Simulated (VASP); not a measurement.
Method: TPSS meta-GGA, VASP's PBE PAW potentials (set 64) (plane waves; VASP).

The input files of a VASP run:

**INCAR**
```
ALGO=Normal
EDIFF=1E-6
EDIFFG=-0.02
ENCUT=520
IBRION=2
ISIF=3
ISMEAR=0
LASPH=.True.
LCHARG=.False.
LMIXTAU=.True.
LREAL=.False.
LWAVE=.False.
METAGGA=TPSS
NELM=100
NSW=60
PREC=Accurate
SIGMA=0.05
SYSTEM=BN
```

**POSCAR**
```
BN
1
    1.2520000000    -2.1685280000     0.0000000000
    1.2520000000     2.1685280000     0.0000000000
    0.0000000000     0.0000000000     6.6600000000
B N
2 2
Direct
  0.3333330000   0.6666670000   0.2500000000
  0.6666670000   0.3333330000   0.7500000000
  0.6666670000   0.3333330000   0.2500000000
  0.3333330000   0.6666670000   0.7500000000
```

KPOINTS:
```
Automatic mesh
0
Gamma
9 9 3
0 0 0
```

POTCAR, in this order: B N (PBE.64 set). Program: vasp_std.

The resulting files:

**OUTCAR**
```
 ion  position               nearest neighbor table
   1  0.333  0.667  0.250-   3 1.45   3 1.45   3 1.45
   2  0.667  0.333  0.750-   4 1.45   4 1.45   4 1.45
   3  0.667  0.333  0.250-   1 1.45   1 1.45   1 1.45
   4  0.333  0.667  0.750-   2 1.45   2 1.45   2 1.45
  LATTYP: Found a hexagonal cell.
 ALAT       =     2.5040003368
 C/A-ratio  =     2.6597440512
 Subroutine PRICEL returns:
 Original cell was already a primitive cell.
 Subroutine GETGRP returns: Found 24 space group operations
The static configuration has the point symmetry D_3d.
 The point group associated with its full space group is D_6h.
The dynamic configuration has the point symmetry D_3d.
 Subroutine INISYM returns: Found 24 space group operations
 Subroutine IBZKPT returns following result:
 Found     24 irreducible k-points:

 Following reciprocal coordinates:
            Coordinates               Weight
  0.000000  0.000000  0.000000      1.000000
  0.111111 -0.000000  0.000000      6.000000
  0.222222 -0.000000  0.000000      6.000000
  0.333333  0.000000  0.000000      6.000000
  0.444444 -0.000000  0.000000      6.000000
  0.111111  0.111111  0.000000      6.000000
  0.222222  0.111111  0.000000     12.000000
  0.333333  0.111111  0.000000     12.000000
  0.444444  0.111111  0.000000      6.000000
  0.222222  0.222222  0.000000      6.000000
  0.333333  0.222222  0.000000     12.000000
  0.333333  0.333333  0.000000      2.000000
  0.000000  0.000000  0.333333      2.000000
  0.111111 -0.000000  0.333333     12.000000
  0.222222 -0.000000  0.333333     12.000000
  0.333333  0.000000  0.333333     12.000000
  0.444444 -0.000000  0.333333     12.000000
  0.111111  0.111111  0.333333     12.000000
  0.222222  0.111111  0.333333     24.000000
  0.333333  0.111111  0.333333     24.000000
...
```

File OSZICAR:
```
...
DAV:   7    -0.411570827772E+02    0.24497E-04   -0.17506E-04   680   0.124E-01    0.180E-02
DAV:   8    -0.411571262391E+02   -0.43462E-04   -0.10586E-04   592   0.107E-01    0.665E-03
DAV:   9    -0.411571418141E+02   -0.15575E-04   -0.14319E-05   692   0.477E-02    0.209E-03
DAV:  10    -0.411571487244E+02   -0.69103E-05   -0.13146E-06   504   0.153E-02    0.167E-03
DAV:  11    -0.411571479744E+02    0.74995E-06   -0.79904E-08   328   0.355E-03
   5 F= -.41157148E+02 E0= -.41157148E+02  d E =-.104908E-01
       N       E                     dE             d eps       ncg     rms          rms(c)
DAV:   1    -0.413579135303E+02   -0.20076E+00   -0.70181E+00   576   0.230E+01    0.216E+00
DAV:   2    -0.411959965122E+02    0.16192E+00   -0.25424E-01   620   0.462E+00    0.932E-01
DAV:   3    -0.411645285075E+02    0.31468E-01   -0.63097E-02   692   0.213E+00    0.316E-01
DAV:   4    -0.411585927010E+02    0.59358E-02   -0.15869E-02   708   0.130E+00    0.128E-01
DAV:   5    -0.411520076022E+02    0.65851E-02   -0.19495E-02   592   0.156E+00    0.118E-01
DAV:   6    -0.411664346223E+02   -0.14427E-01   -0.63671E-03   584   0.868E-01    0.302E-02
DAV:   7    -0.411662659663E+02    0.16866E-03   -0.84502E-04   684   0.265E-01    0.422E-02
DAV:   8    -0.411665259348E+02   -0.25997E-03   -0.62201E-04   600   0.249E-01    0.157E-02
DAV:   9    -0.411665969329E+02   -0.70998E-04   -0.80934E-05   668   0.107E-01    0.510E-03
DAV:  10    -0.411666267377E+02   -0.29805E-04   -0.69637E-06   640   0.364E-02    0.397E-03
DAV:  11    -0.411666253361E+02    0.14016E-05   -0.42758E-07   488   0.834E-03    0.269E-03
DAV:  12    -0.411666268919E+02   -0.15558E-05   -0.38843E-07   384   0.596E-03    0.787E-04
DAV:  13    -0.411666263838E+02    0.50810E-06   -0.11304E-07   300   0.376E-03
   6 F= -.41166626E+02 E0= -.41166626E+02  d E =-.199692E-01
       N       E                     dE             d eps       ncg     rms          rms(c)
DAV:   1    -0.418718441785E+02   -0.70522E+00   -0.25278E+01   584   0.431E+01    0.406E+00
DAV:   2    -0.412844238126E+02    0.58742E+00   -0.85796E-01   624   0.850E+00    0.178E+00
DAV:   3    -0.411528954573E+02    0.13153E+00   -0.26458E-01   684   0.427E+00    0.596E-01
DAV:   4    -0.411442679930E+02    0.86275E-02   -0.54433E-02   704   0.239E+00    0.223E-01
DAV:   5    -0.459909545305E+07   -0.45991E+07   -0.45991E+07   864   0.927E+04    0.369E+01
DAV:   6     0.219352611785E+02    0.45991E+07   -0.21043E+07   576   0.529E+07    0.136E+01
DAV:   7     0.796343813528E+01   -0.13972E+02   -0.62585E+01   968   0.383E+01    0.113E+01
DAV:   8    -0.170528847397E+02   -0.25016E+02   -0.14986E+02   960   0.425E+01    0.733E+00
DAV:   9    -0.298860869816E+02   -0.12833E+02   -0.84089E+01   836   0.396E+01    0.321E+00
DAV:  10    -0.404204354235E+02   -0.10534E+02   -0.47296E+01   764   0.306E+01    0.598E-01
DAV:  11    -0.411738778394E+02   -0.75344E+00   -0.58186E+00   708   0.104E+01    0.918E-01
DAV:  12    -0.411689683590E+02    0.49095E-02   -0.12975E-01   664   0.194E+00    0.666E-01
DAV:  13    -0.411683613677E+02    0.60699E-03   -0.28479E-03   668   0.331E-01    0.643E-01
DAV:  14    -0.411642397162E+02    0.41217E-02   -0.11575E-03   592   0.422E-01    0.587E-01
DAV:  15    -0.411630390160E+02    0.12007E-02   -0.14961E-03   672   0.379E-01    0.534E-01
DAV:  16    -0.411634935095E+02   -0.45449E-03   -0.58551E-05   616   0.938E-02    0.527E-01
DAV:  17    -0.411642831282E+02   -0.78962E-03   -0.54539E-05   576   0.812E-02    0.520E-01
DAV:  18    -0.411646604137E+02   -0.37729E-03   -0.50176E-05   644   0.722E-02    0.508E-01
DAV:  19    -0.411656663617E+02   -0.10059E-02   -0.55740E-04   576   0.235E-01    0.471E-01
DAV:  20    -0.411656421685E+02    0.24193E-04   -0.16367E-03   624   0.377E-01    0.396E-01
DAV:  21    -0.411641281817E+02    0.15140E-02   -0.84144E-04   664   0.247E-01    0.323E-01
DAV:  22    -0.411636979133E+02    0.43027E-03   -0.87718E-05   636   0.794E-02    0.300E-01
DAV:  23    -0.411625480629E+02    0.11499E-02   -0.36076E-04   656   0.162E-01    0.250E-01
DAV:  24    -0.411614118837E+02    0.11362E-02   -0.43318E-04   692   0.170E-01    0.195E-01
DAV:  25    -0.411610110862E+02    0.40080E-03   -0.72703E-05   696   0.688E-02    0.174E-01
DAV:  26    -0.411607707320E+02    0.24035E-03   -0.54371E-05   636   0.631E-02    0.158E-01
DAV:  27    -0.411605489190E+02    0.22181E-03   -0.64809E-05   584   0.803E-02    0.148E-01
DAV:  28    -0.411599871075E+02    0.56181E-03   -0.16497E-04   628   0.118E-01    0.132E-01
DAV:  29    -0.411594334078E+02    0.55370E-03   -0.12584E-04   640   0.101E-01    0.122E-01
DAV:  30    -0.411591777281E+02    0.25568E-03   -0.32724E-05   684   0.483E-02    0.117E-01
DAV:  31    -0.411590187409E+02    0.15899E-03   -0.11154E-05   632   0.289E-02    0.115E-01
DAV:  32    -0.411589043681E+02    0.11437E-03   -0.89810E-06   660   0.244E-02    0.112E-01
DAV:  33    -0.411588309119E+02    0.73456E-04   -0.25256E-06   600   0.140E-02    0.110E-01
DAV:  34    -0.411587590658E+02    0.71846E-04   -0.22077E-06   600   0.132E-02    0.108E-01
DAV:  35    -0.411584651609E+02    0.29390E-03   -0.38178E-05   576   0.568E-02    0.986E-02
DAV:  36    -0.411579523376E+02    0.51282E-03   -0.76644E-05   584   0.820E-02    0.875E-02
DAV:  37    -0.411571943625E+02    0.75798E-03   -0.11360E-04   580   0.101E-01    0.768E-02
DAV:  38    -0.411562400196E+02    0.95434E-03   -0.11404E-04   596   0.104E-01    0.707E-02
DAV:  39    -0.411556487190E+02    0.59130E-03   -0.36056E-05   624   0.588E-02    0.688E-02
DAV:  40    -0.411553700446E+02    0.27867E-03   -0.67978E-06   620   0.258E-02    0.688E-02
DAV:  41    -0.411551733539E+02    0.19669E-03   -0.35803E-06   644   0.195E-02    0.692E-02
DAV:  42    -0.411551104626E+02    0.62891E-04   -0.43619E-07   500   0.704E-03    0.693E-02
DAV:  43    -0.411551174049E+02   -0.69423E-05   -0.27202E-08   344   0.151E-03    0.692E-02
DAV:  44    -0.411551855910E+02   -0.68186E-04   -0.30533E-07   396   0.563E-03    0.693E-02
DAV:  45    -0.411552980766E+02   -0.11249E-03   -0.89728E-07   508   0.987E-03    0.695E-02
DAV:  46    -0.411554053381E+02   -0.10726E-03   -0.49706E-07   448   0.777E-03    0.690E-02
DAV:  47    -0.411601498780E+02   -0.47445E-02   -0.37780E-03   576   0.596E-01    0.895E-02
DAV:  48    -0.411603311003E+02   -0.18122E-03   -0.12431E-04   652   0.979E-02    0.729E-02
DAV:  49    -0.411604773619E+02   -0.14626E-03   -0.16249E-04   588   0.101E-01    0.509E-02
DAV:  50    -0.411605592164E+02   -0.81855E-04   -0.10034E-04   620   0.789E-02    0.311E-02
DAV:  51    -0.411605899580E+02   -0.30742E-04   -0.68982E-05   592   0.664E-02    0.149E-02
DAV:  52    -0.411605942463E+02   -0.42883E-05   -0.45738E-05   624   0.530E-02    0.948E-04
DAV:  53    -0.411605946789E+02   -0.43259E-06   -0.62666E-07   476   0.948E-03
   7 F= -.41160595E+02 E0= -.41160595E+02  d E =-.139375E-01
       N       E                     dE             d eps       ncg     rms          rms(c)
DAV:   1    -0.415084186829E+02   -0.34782E+00   -0.12721E+01   580   0.318E+01    0.295E+00
DAV:   2    -0.412110623642E+02    0.29736E+00   -0.50946E-01   612   0.633E+00    0.123E+00
DAV:   3    -0.411686757554E+02    0.42387E-01   -0.94225E-02   696   0.267E+00    0.451E-01
DAV:   4    -0.411529458744E+02    0.15730E-01   -0.31001E-02   704   0.165E+00    0.190E-01
DAV:   5    -0.411533640250E+02   -0.41815E-03   -0.34048E-02   608   0.196E+00    0.170E-01
DAV:   6    -0.411682244097E+02   -0.14860E-01   -0.11639E-02   596   0.113E+00    0.355E-02
DAV:   7    -0.411682676835E+02   -0.43274E-04   -0.81403E-04   636   0.282E-01    0.287E-02
DAV:   8    -0.411685310300E+02   -0.26335E-03   -0.20466E-04   644   0.167E-01    0.109E-02
DAV:   9    -0.411685795368E+02   -0.48507E-04   -0.37974E-05   660   0.778E-02    0.564E-03
DAV:  10    -0.411685924206E+02   -0.12884E-04   -0.69715E-06   636   0.320E-02    0.400E-03
DAV:  11    -0.411685942828E+02   -0.18622E-05   -0.10536E-06   472   0.109E-02    0.287E-03
DAV:  12    -0.411685937467E+02    0.53609E-06   -0.35050E-07   424   0.695E-03
   8 F= -.41168594E+02 E0= -.41168594E+02  d E =-.219365E-01
```

**OUTCAR**
```
------------------------ aborting loop because EDIFF is reached ----------------------------------------
  FORCE on cell =-STRESS in cart. coord.  units (eV):
  Direction    XX          YY          ZZ          XY          YZ          ZX
  --------------------------------------------------------------------------------------
  Total       -0.0270885     -0.0270885      0.0272881      0.0000000      0.0000000      0.0000000
  in kB       -1.0976228     -1.0976232      1.1057107      0.0000000      0.0000000      0.0000000
  external PRESSURE =      -0.3631784 kB  Pullay stress =       0.0000000 kB
  volume of cell :       39.54
      direct lattice vectors                 reciprocal lattice vectors
     1.256042194 -2.175529288  0.000000000     0.398075799 -0.229829128  0.000000000
     1.256042194  2.175529288 -0.000000000     0.398075799  0.229829128 -0.000000000
     0.000000000  0.000000000  7.235077626    -0.000000000  0.000000000  0.138215518
  FREE ENERGIE OF THE ION-ELECTRON SYSTEM (eV)
  ---------------------------------------------------
  free  energy   TOTEN  =       -41.1685937467 eV

  energy  without entropy=      -41.1685937467  energy(sigma->0) =      -41.16859375

 reached required accuracy - stopping structural energy minimisation
```
(Selected blocks of OUTCAR.)

### CONTCAR
```
BN
   1.00000000000000
     1.2560421936100319   -2.1755292883327071    0.0000000000000000
     1.2560421936100319    2.1755292883327071   -0.0000000000000000
     0.0000000000000000    0.0000000000000000    7.2350776263830179
  B               N
     2     2
Direct
     0.3333330000000032    0.6666669999999968    0.2500000000000000
     0.6666669999999968    0.3333330000000032    0.7500000000000000
     0.6666669999999968    0.3333330000000032    0.2500000000000000
     0.3333330000000032    0.6666669999999968    0.7500000000000000
```

Energy and stress use the plane-wave basis of the starting cell. Without a dispersion term in the relaxation, distances and binding between the weakly bound layers, chains or molecules are unreliable, and so is what depends on them.

The compound is BN in the hex structure. This run relaxes it. Symmetry was kept, so distortions that lower it aren't found.
